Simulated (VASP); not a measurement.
A periodic (001) film of InP (zinc blende) under uniaxial in-plane strain along a face diagonal of the cubic cell, with the other in-plane diagonal held at its unstrained length, normal axis and ions relaxed with LDA. Gaps from mBJ in VASP (PAW), over mesh and path in the film cell's folded zone.

Unless said otherwise, spin-orbit coupling is left out, though it shifts the bands of the heavy elements here.

```json
[
 {"strain (%)": "-1", "gap (eV)": "1.729"},
 {"strain (%)": "+1", "gap (eV)": "1.683"}
]
```

Task: Take the line through the two rows and predict the gap at -2 %.

Result: The slope is -0.023 eV per cent, which gives 1.706 + (-0.023)(-2) = 1.75 eV. The run gave 1.69 eV, -0.06 eV from the line, so the dependence isn't linear over this range; another valley or band may have taken over.

Runs of the series that failed, ran out of time, didn't relax or are held back are left out.

The compound is InP in the zinc blende structure.
